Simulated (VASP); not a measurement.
Output of a VASP run:

File OUTCAR:
```
 ion  position               nearest neighbor table
   1  0.500  0.000  0.000-
   2  0.750  0.250  0.000-
   3  0.750  0.000  0.250-
   4  0.000  0.000  0.000-
   5  0.250  0.250  0.000-
   6  0.500  0.500  0.000-
   7  0.750  0.750  0.000-
   8  0.250  0.000  0.250-
   9  0.500  0.250  0.250-
  10  0.750  0.500  0.250-
  11  0.500  0.000  0.500-
  12  0.750  0.250  0.500-
  13  0.750  0.000  0.750-
  14  0.000  0.500  0.000-
  15  0.250  0.750  0.000-
  16  0.000  0.250  0.250-
  17  0.250  0.500  0.250-
  18  0.500  0.750  0.250-
  19  0.000  0.000  0.500-
  20  0.250  0.250  0.500-
  21  0.750  0.750  0.500-
  22  0.250  0.000  0.750-
  23  0.500  0.250  0.750-
  24  0.750  0.500  0.750-
  25  0.000  0.750  0.250-
  26  0.000  0.500  0.500-
  27  0.250  0.750  0.500-
  28  0.000  0.250  0.750-
  29  0.250  0.500  0.750-
  30  0.500  0.750  0.750-
  31  0.000  0.750  0.750-
  32  0.750  0.250  0.250-
  33  0.000  0.500  0.250-
  34  0.000  0.250  0.500-
  35  0.250  0.250  0.250-
  36  0.750  0.750  0.250-
  37  0.000  0.000  0.250-
  38  0.503  0.248  0.504-
  39  0.754  0.498  0.497-
  40  0.000  0.750  0.500-
  41  0.750  0.250  0.750-
  42  0.000  0.500  0.750-
  43  0.000  0.250  0.000-
  44  0.250  0.750  0.250-
  45  0.500  0.000  0.250-
  46  0.251  0.501  0.499-
  47  0.501  0.750  0.496-
  48  0.750  0.000  0.500-
  49  0.250  0.250  0.750-
  50  0.502  0.496  0.753-
  51  0.750  0.750  0.750-
  52  0.000  0.000  0.750-
  53  0.500  0.250  0.000-
  54  0.750  0.500  0.000-
  55  0.000  0.750  0.000-
  56  0.250  0.000  0.500-
  57  0.250  0.750  0.750-
  58  0.500  0.000  0.750-
  59  0.250  0.500  0.000-
  60  0.500  0.750  0.000-
  61  0.750  0.000  0.000-
  62  0.250  0.000  0.000-
 Subroutine IBZKPT returns following result:
 Found      1 irreducible k-points:

 Following reciprocal coordinates:
            Coordinates               Weight
  0.000000  0.000000  0.000000      1.000000
   k-points           NKPTS =      1   k-points in BZ     NKDIM =      1   number of bands    NBANDS=    261
   number of dos      NEDOS =    301   number of ions     NIONS =     62
   total plane-waves  NPLWV = 175616
   dimension x,y,z NGX =    56 NGY =   56 NGZ =   56
   dimension x,y,z NGXF=   112 NGYF=  112 NGZF=  112
   ions per type =              31  31
   PREC   = normal    normal or accurate (medium, high low for compatibility)
   ISTART =      0    job   : 0-new  1-cont  2-samecut
   ICHARG =      2    charge: 1-file 2-atom 10-const
   ISPIN  =      2    spin polarized calculation?
   LNONCOLLINEAR =      F non collinear calculations
...
```

### OSZICAR
```
...
RMM:   5    -0.203483551839E+03    0.58728E-03   -0.16635E-03  1247   0.912E-02    0.421E-01
RMM:   6    -0.203482136682E+03    0.14152E-02   -0.43285E-03  1020   0.854E-02    0.234E-01
RMM:   7    -0.203482395049E+03   -0.25837E-03   -0.49694E-03  1136   0.858E-02    0.110E-01
RMM:   8    -0.203482318370E+03    0.76679E-04   -0.21913E-04  1054   0.393E-02    0.986E-02
RMM:   9    -0.203482156015E+03    0.16235E-03   -0.58244E-04  1012   0.287E-02    0.539E-02
RMM:  10    -0.203482171191E+03   -0.15176E-04   -0.32866E-04  1197   0.234E-02    0.254E-02
RMM:  11    -0.203482151848E+03    0.19343E-04   -0.34112E-05   783   0.983E-03    0.153E-02
RMM:  12    -0.203482149303E+03    0.25448E-05   -0.25163E-05   663   0.635E-03
   4 F= -.20348215E+03 E0= -.20345700E+03  d E =-.383726E-01  mag=     3.0000
       N       E                     dE             d eps       ncg     rms          rms(c)
DAV:   1    -0.203480631695E+03    0.15202E-02   -0.66835E-01  1176   0.133E+00    0.233E-01
RMM:   2    -0.203482014515E+03   -0.13828E-02   -0.15669E-02  1351   0.286E-01    0.886E-02
RMM:   3    -0.203482261352E+03   -0.24684E-03   -0.28279E-03  1210   0.125E-01    0.732E-02
RMM:   4    -0.203482304518E+03   -0.43166E-04   -0.63376E-04  1352   0.558E-02    0.575E-02
RMM:   5    -0.203482292784E+03    0.11734E-04   -0.23515E-05   716   0.120E-02    0.515E-02
RMM:   6    -0.203482267934E+03    0.24851E-04   -0.82549E-05   888   0.124E-02    0.273E-02
RMM:   7    -0.203482273657E+03   -0.57234E-05   -0.88804E-05   957   0.116E-02
   5 F= -.20348227E+03 E0= -.20345727E+03  d E =-.384970E-01  mag=     3.0000
       N       E                     dE             d eps       ncg     rms          rms(c)
DAV:   1    -0.203481158840E+03    0.11091E-02   -0.13595E+00  1123   0.204E+00    0.374E-01
RMM:   2    -0.203484203765E+03   -0.30449E-02   -0.34590E-02  1321   0.447E-01    0.118E-01
RMM:   3    -0.203484817412E+03   -0.61365E-03   -0.69181E-03  1264   0.204E-01    0.136E-01
RMM:   4    -0.203484885563E+03   -0.68151E-04   -0.12005E-03  1410   0.844E-02    0.105E-01
RMM:   5    -0.203484855965E+03    0.29598E-04   -0.54394E-05   905   0.169E-02    0.926E-02
RMM:   6    -0.203484790257E+03    0.65708E-04   -0.19675E-04   894   0.182E-02    0.494E-02
RMM:   7    -0.203484807871E+03   -0.17614E-04   -0.26347E-04  1062   0.192E-02    0.228E-02
RMM:   8    -0.203484801722E+03    0.61487E-05   -0.11669E-05   619   0.833E-03
   6 F= -.20348480E+03 E0= -.20346000E+03  d E =-.252807E-02  mag=     3.0000
       N       E                     dE             d eps       ncg     rms          rms(c)
DAV:   1    -0.203463088534E+03    0.21719E-01   -0.90301E+00  1118   0.527E+00    0.966E-01
RMM:   2    -0.203483517880E+03   -0.20429E-01   -0.23149E-01  1321   0.115E+00    0.288E-01
RMM:   3    -0.203487628206E+03   -0.41103E-02   -0.45862E-02  1268   0.534E-01    0.354E-01
RMM:   4    -0.203488121838E+03   -0.49363E-03   -0.85392E-03  1418   0.225E-01    0.277E-01
RMM:   5    -0.203487927699E+03    0.19414E-03   -0.35790E-04  1224   0.444E-02    0.246E-01
RMM:   6    -0.203487488676E+03    0.43902E-03   -0.12057E-03   967   0.456E-02    0.141E-01
RMM:   7    -0.203487597766E+03   -0.10909E-03   -0.19029E-03  1121   0.514E-02    0.618E-02
RMM:   8    -0.203487558929E+03    0.38837E-04   -0.73827E-05   945   0.227E-02    0.571E-02
RMM:   9    -0.203487487307E+03    0.71622E-04   -0.31069E-04  1116   0.197E-02    0.265E-02
RMM:  10    -0.203487492662E+03   -0.53552E-05   -0.82706E-05  1111   0.131E-02
   7 F= -.20348749E+03 E0= -.20346319E+03  d E =-.521901E-02  mag=     3.0000
```

OUTCAR:
```
------------------------ aborting loop because EDIFF is reached ----------------------------------------
  FORCE on cell =-STRESS in cart. coord.  units (eV):
  Direction    XX          YY          ZZ          XY          YZ          ZX
  --------------------------------------------------------------------------------------
  Total       -5.3217603     -5.3142896     -5.3148028     -0.0077028     -0.0179876      0.0060499
  in kB       -5.8024971     -5.7943515     -5.7949111     -0.0083986     -0.0196125      0.0065964
  external PRESSURE =      -5.7972532 kB  Pullay stress =       0.0000000 kB
  volume of cell :     1469.44
      direct lattice vectors                 reciprocal lattice vectors
    11.368861804  0.000000000  0.000000000     0.087959553  0.000000000  0.000000000
     0.000000000 11.368861804  0.000000000     0.000000000  0.087959553  0.000000000
     0.000000000  0.000000000 11.368861804     0.000000000  0.000000000  0.087959553
  FREE ENERGIE OF THE ION-ELECTRON SYSTEM (eV)
  ---------------------------------------------------
  free  energy   TOTEN  =      -203.4874926620 eV

  energy  without entropy=     -203.4388899011  energy(sigma->0) =     -203.46319128

 total charge

# of ion       s       p       d       tot
------------------------------------------
    1        0.042   5.976   0.000   6.018
    2        0.041   5.976   0.000   6.017
    3        0.041   5.976   0.000   6.017
    4        0.041   5.976   0.000   6.017
    5        0.041   5.976   0.000   6.017
    6        0.050   5.974   0.000   6.024
    7        0.041   5.976   0.000   6.017
    8        0.041   5.976   0.000   6.017
    9        0.046   5.972   0.000   6.018
   10        0.046   5.972   0.000   6.018
   11        0.044   5.979   0.000   6.022
   12        0.040   5.976   0.000   6.016
   13        0.040   5.976   0.000   6.017
   14        0.042   5.976   0.000   6.018
   15        0.041   5.976   0.000   6.017
   16        0.041   5.976   0.000   6.017
   17        0.046   5.973   0.000   6.018
   18        0.046   5.973   0.000   6.018
   19        0.041   5.976   0.000   6.017
   20        0.040   5.976   0.000   6.016
   21        0.040   5.976   0.000   6.016
   22        0.041   5.976   0.000   6.017
   23        0.041   5.976   0.000   6.017
   24        0.041   5.976   0.000   6.016
   25        0.041   5.976   0.000   6.017
   26        0.044   5.979   0.000   6.022
   27        0.040   5.976   0.000   6.017
   28        0.040   5.976   0.000   6.016
   29        0.041   5.976   0.000   6.017
   30        0.041   5.976   0.000   6.016
   31        0.041   5.976   0.000   6.017
   32        1.591   3.560   0.000   5.151
   33        1.591   3.550   0.000   5.142
   34        1.591   3.556   0.000   5.146
   35        1.591   3.560   0.000   5.151
   36        1.591   3.560   0.000   5.151
   37        1.590   3.565   0.000   5.155
   38        1.594   3.533   0.000   5.127
   39        1.594   3.533   0.000   5.128
   40        1.591   3.556   0.000   5.146
   41        1.590   3.562   0.000   5.152
   42        1.590   3.560   0.000   5.150
   43        1.590   3.564   0.000   5.154
   44        1.591   3.560   0.000   5.151
   45        1.591   3.550   0.000   5.142
   46        1.594   3.534   0.000   5.128
   47        1.594   3.534   0.000   5.128
   48        1.591   3.556   0.000   5.146
...
```
(Selected blocks of OUTCAR.)

**POSCAR**
```
Na31Cl31
1
   11.3688618036     0.0000000000     0.0000000000
    0.0000000000    11.3688618036    -0.0000000000
   -0.0000000000    -0.0000000000    11.3688618036
Na Cl
31 31
Direct
  0.5000000000   0.0000000000   0.0000000000
  0.7500000000   0.2500000000   0.0000000000
  0.7500000000   0.0000000000   0.2500000000
  0.0000000000   0.0000000000   0.0000000000
  0.2500000000   0.2500000000   0.0000000000
  0.5000000000   0.5000000000   0.0000000000
  0.7500000000   0.7500000000   0.0000000000
  0.2500000000   0.0000000000   0.2500000000
  0.5000000000   0.2500000000   0.2500000000
  0.7500000000   0.5000000000   0.2500000000
  0.5000000000   0.0000000000   0.5000000000
  0.7500000000   0.2500000000   0.5000000000
  0.7500000000   0.0000000000   0.7500000000
  0.0000000000   0.5000000000   0.0000000000
  0.2500000000   0.7500000000   0.0000000000
  0.0000000000   0.2500000000   0.2500000000
  0.2500000000   0.5000000000   0.2500000000
  0.5000000000   0.7500000000   0.2500000000
  0.0000000000   0.0000000000   0.5000000000
  0.2500000000   0.2500000000   0.5000000000
  0.7500000000   0.7500000000   0.5000000000
  0.2500000000   0.0000000000   0.7500000000
  0.5000000000   0.2500000000   0.7500000000
  0.7500000000   0.5000000000   0.7500000000
  0.0000000000   0.7500000000   0.2500000000
  0.0000000000   0.5000000000   0.5000000000
  0.2500000000   0.7500000000   0.5000000000
  0.0000000000   0.2500000000   0.7500000000
  0.2500000000   0.5000000000   0.7500000000
  0.5000000000   0.7500000000   0.7500000000
  0.0000000000   0.7500000000   0.7500000000
  0.7500000000   0.2500000000   0.2500000000
  0.0000000000   0.5000000000   0.2500000000
  0.0000000000   0.2500000000   0.5000000000
  0.2500000000   0.2500000000   0.2500000000
  0.7500000000   0.7500000000   0.2500000000
  0.0000000000   0.0000000000   0.2500000000
  0.5034730000   0.2479190000   0.5038240000
  0.7543050000   0.4983450000   0.4971540000
  0.0000000000   0.7500000000   0.5000000000
  0.7500000000   0.2500000000   0.7500000000
  0.0000000000   0.5000000000   0.7500000000
  0.0000000000   0.2500000000   0.0000000000
  0.2500000000   0.7500000000   0.2500000000
  0.5000000000   0.0000000000   0.2500000000
  0.2505850000   0.5014550000   0.4987850000
  0.5013270000   0.7499660000   0.4964330000
  0.7500000000   0.0000000000   0.5000000000
  0.2500000000   0.2500000000   0.7500000000
  0.5018720000   0.4963770000   0.7532060000
  0.7500000000   0.7500000000   0.7500000000
  0.0000000000   0.0000000000   0.7500000000
  0.5000000000   0.2500000000   0.0000000000
  0.7500000000   0.5000000000   0.0000000000
  0.0000000000   0.7500000000   0.0000000000
  0.2500000000   0.0000000000   0.5000000000
  0.2500000000   0.7500000000   0.7500000000
  0.5000000000   0.0000000000   0.7500000000
  0.2500000000   0.5000000000   0.0000000000
  0.5000000000   0.7500000000   0.0000000000
  0.7500000000   0.0000000000   0.0000000000
  0.2500000000   0.0000000000   0.0000000000
```

**Question.** Write an INCAR and KPOINTS that could have produced this output.

**Answer.** Several could match; the one computed here: the input of the run itself, PBE GGA, plane waves, VASP's PBE PAW potentials (set 64).

### KPOINTS
```
Automatic mesh
0
Gamma
1 1 1
0 0 0
```

INCAR:
```
ALGO=Fast
EDIFF=1E-5
EDIFFG=-0.03
ENCUT=400
GGA=PE
IBRION=2
ISIF=2
ISMEAR=0
ISPIN=2
ISYM=0
LASPH=.TRUE.
LCHARG=.FALSE.
LORBIT=10
LREAL=Auto
LWAVE=.FALSE.
MAGMOM=62*0.0484
NELECT=433.0
NELM=100
NELMIN=4
NSW=60
NUPDOWN=3
PREC=Normal
SIGMA=0.05
SYSTEM=Na31Cl31
```

POTCAR, in this order: Na_pv Cl (PBE.64 set). Program: vasp_gam.

The cell is charged, with a uniform compensating background. The supercell is sampled at Γ alone, which is coarse: total energies, pressure and levels can be off, energies of defects by several tenths of an eV.

The cell is a supercell with a defect, built from NaCl (rock salt): vac_Na-vac_Cl, charge +1.
